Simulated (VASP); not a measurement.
Given:

```xyz
2
Lattice="0.0000 2.5380 2.5380 2.5380 0.0000 2.5380 2.5380 2.5380 0.0000" Properties=species:S:1:pos:R:3 pbc="T T T"
Nb     0.0000     0.0000     0.0000
N      2.5380     2.5380     2.5380
```

These are r2SCAN meta-GGA, VASP's PBE PAW potentials (set 64) (plane waves; VASP 6.6.1) values and carry that method's errors. Run with 520 eV cut-off, 11×11×11 Γ-centred mesh, first-order Methfessel-Paxton smearing of 0.10 eV, potentials Nb_sv N.

Energy and stress use the plane-wave basis of the starting cell.

Problem. The ions, cell shape and volume are relaxed. Give the cell that the relaxation ends in.

Solution. 
```xyz
2
Lattice="0.0000 2.2059 2.2059 2.2059 0.0000 2.2059 2.2059 2.2059 0.0000" Properties=species:S:1:pos:R:3 pbc="T T T"
Nb     0.0000     0.0000     0.0000
N      2.2059     2.2059     2.2059
```
Space group Fm-3m (225), at a tolerance of 0.03 Å.

Problem. How do energy and volume change from the first to the last step?

Solution. The energy (σ→0) changes by -1371.6 meV/atom and the volume by -34.3 %, in 14 ionic steps.

| step | E(σ→0) (eV) | max force (eV/Å) | pressure (GPa) | volume (Å³) |
|---|---|---|---|---|
| 1 | -33.5122 | 0.000 | -53.10 | 32.70 |
| 2 | -28.7338 | 0.000 | 444.51 | 13.18 |
| 3 | -36.1929 | 0.000 | -15.73 | 22.67 |
| 4 | -36.2407 | 0.000 | -8.01 | 22.03 |
| 5 | -36.2553 | 0.000 | 0.41 | 21.43 |
| 6 | -36.2540 | 0.000 | -2.48 | 21.63 |
| 7 | -36.2543 | 0.000 | -2.29 | 21.61 |
| 8 | -36.2548 | 0.000 | -1.65 | 21.57 |
| 9 | -36.2548 | 0.000 | -1.67 | 21.57 |
| 10 | -36.2548 | 0.000 | -1.59 | 21.57 |
| 11 | -36.2549 | 0.000 | -1.51 | 21.56 |
| 12 | -36.2550 | 0.000 | -1.30 | 21.55 |
| 13 | -36.2552 | 0.000 | -0.91 | 21.52 |
| 14 | -36.2554 | 0.000 | -0.12 | 21.47 |

The structure was generated: NbN was put into the rock salt type (Fm-3m), which need not be its known phase. This run relaxes it. Symmetry was kept, so distortions that lower it aren't found. VASP warned that the highest band is occupied, so more bands are needed.
